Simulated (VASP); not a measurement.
VASP runs on Y (hcp) share one base input (PBE GGA, plane waves, VASP's PBE PAW potentials (set 64)) and change the settings named in each case.

### KPOINTS
```
Regular mesh
0
G
 10 10 5
```

### INCAR
```
! general
SYSTEM  = Y
PREC    = Accurate
ENCUT   = 550
LREAL   = F
LASPH   = T

! electronic loop
EDIFF   = 1E-7
NELM    = 100
ALGO    = Normal
LMAXMIX = 4

! smearing
ISMEAR  = 1
SIGMA   = 0.1

! functional
GGA     = PE

! ions
ISIF    = 2

! output
LWAVE   = F
LCHARG  = F
```

File POSCAR:
```
Y
1
    1.8250000000    -3.1609930000     0.0000000000
    1.8250000000     3.1609930000     0.0000000000
    0.0000000000     0.0000000000     5.7300000000
Y
2
Direct
  0.3333330000   0.6666670000   0.2500000000
  0.6666670000   0.3333330000   0.7500000000
```

POTCAR, in this order: Y_sv (PBE.64 set). Program: vasp_std.

```tsv
change	electronic steps
base run	14
NBANDS = 12, NEDOS = 601	14
NBANDS = 13, NEDOS = 601	14
NBANDS = 15, NEDOS = 601	14
NBANDS = 19, NEDOS = 601	14
NBANDS = 27, NEDOS = 601	15
NBANDS = 43, NEDOS = 601	14
NBANDS = 75, NEDOS = 601	14
NBANDS = 139, NEDOS = 601	13
```

The compound is Y in the hcp structure. The cell was not relaxed at this level.
